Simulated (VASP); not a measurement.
Input of a VASP 6.6.1 run:

INCAR

```
SYSTEM = Al3InN4
  PREC = Normal
  ENCUT = 520
  EDIFF = 1E-5
  ISMEAR = 0
  SIGMA = 0.05
  LREAL = Auto
  LASPH = .TRUE.
  NELM = 80
  ALGO = Fast
  ISIF = 2
  LWAVE = .FALSE.
  LCHARG = .FALSE.
  GGA = PE
  NBANDS = 56
```

Contents of KPOINTS:

```
Automatic mesh
0
G
  3 3 4
  0 0 0
```

File POSCAR:

```
Al3InN4
1.0
    6.4642400000      0.0000000000      0.0000000000
    0.0000000000      5.5874300000      0.0000000000
    0.0000000000      0.0000000000      5.2239400000
Al In N
6 2 8
Direct
    0.0000000000      0.1789870000      0.5000080000
    0.2493830000      0.6624470000      0.4998300000
    0.7506170000      0.6624470000      0.4998300000
    0.5000000000      0.8210130000      0.0000080000
    0.7493830000      0.3375530000      0.9998300000
    0.2506170000      0.3375530000      0.9998300000
    0.5000000000      0.1637770000      0.4972890000
    0.0000000000      0.8362230000      0.9972890000
    0.0000000000      0.2034340000      0.8655040000
    0.2721030000      0.6520880000      0.8640410000
    0.7278970000      0.6520880000      0.8640410000
    0.0000000000      0.8420590000      0.4194130000
    0.5000000000      0.7965660000      0.3655040000
    0.7721030000      0.3479120000      0.3640410000
    0.2278970000      0.3479120000      0.3640410000
    0.5000000000      0.1579410000      0.9194130000
```

Potentials or basis: VASP PAW PBE potentials, release 64 (Al, In_d, N).

Launch:

```bash
$ cat potpaw_PBE.64/Al/POTCAR potpaw_PBE.64/In_d/POTCAR potpaw_PBE.64/N/POTCAR > POTCAR
$ mpirun -np 1 vasp_std > vasp.out
```

Problem. Predict the largest force.

Solution. 0.013 eV/Å.

Problem. Predict the band gap on the k mesh.

Solution. 2.52 eV, direct.

Forces in eV/Å, atoms in the order of the input:
```
Al   0.000 -0.002  0.003
Al  -0.009  0.006 -0.001
Al   0.009  0.006 -0.001
Al   0.000  0.002  0.003
Al  -0.009 -0.006 -0.001
Al   0.009 -0.006 -0.001
In   0.000 -0.004 -0.013
In   0.000  0.004 -0.013
N    0.000  0.002  0.005
N   -0.007  0.003  0.003
N    0.007  0.003  0.003
N    0.000 -0.001  0.001
N    0.000 -0.002  0.005
N   -0.007 -0.003  0.003
N    0.007 -0.003  0.003
N    0.000  0.001  0.001
```

Caveat: spin-orbit coupling is left out, which moves the levels of the heavy elements. A hybrid or GW would open this gap; PBE tends to underestimate it.

Cost: the PBE single point behind this (16 atoms in its input) needed 36 s (wall time) on one MPI rank of Intel Xeon 6975P-C (Granite Rapids). The host was shared, so the time is rough.
